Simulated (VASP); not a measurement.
Input of a VASP 6.6.1 run:

INCAR

```
SYSTEM = CaBeBC
ALGO = Fast ; EDIFF = 1E-7
EDIFFG = -0.01 ; ENCUT = 900
GGA = PE ; IBRION = 2
ISIF = 3 ; ISMEAR = -1
LASPH = .TRUE. ; LCHARG = .FALSE.
LREAL = .FALSE. ; LWAVE = .FALSE.
NELM = 100 ; NSW = 60
PREC = Accurate ; SIGMA = 0.05
```

The input KPOINTS:

```
k-points
0
G
  7 7 4
  0 0 0
```

The input POSCAR:

```
CaBeBC
1.0
    3.3087300000      0.0000000000      0.0000000000
   -1.6543600000      2.8654400000      0.0000000000
    0.0000000000      0.0000000000      5.1304400000
Ca Be B C
1 1 1 1
Direct
    0.3333300000      0.6666700000      0.5285500000
    0.0000000000      0.0000000000      0.9787300000
    0.6666700000      0.3333300000      0.1480200000
    0.6666700000      0.3333300000      0.8683300000
```

Potentials or basis: VASP PAW PBE potentials, release 64 (Ca_sv, Be, B, C).

Run with:

```console
$ cat potpaw_PBE.64/Ca_sv/POTCAR potpaw_PBE.64/Be/POTCAR potpaw_PBE.64/B/POTCAR potpaw_PBE.64/C/POTCAR > POTCAR
$ mpirun -np 1 vasp_std > vasp.out
```

Problem. Predict the relaxed volume.

Solution. 12.20 Å³/atom.

Problem. Estimate the band gap on the k mesh.

Solution. None (metal or under the smearing width).

Problem. Estimate the relaxed cell.

Solution. a = 3.313 Å, b = 3.313 Å, c = 5.135 Å, α = 90.00°, β = 90.00°, γ = 120.00°.

Forces on the atoms (eV/Å):
```
Ca   0.000  0.000  0.003
Be   0.000  0.000 -0.004
B    0.000  0.000  0.004
C    0.000  0.000 -0.004
```

Time and hardware: the PBE cell relaxation behind this (4 atoms in its input) needed 3.4 min of wall time on one MPI rank of AMD EPYC 9R45 (Zen 5). The host was shared with other jobs.
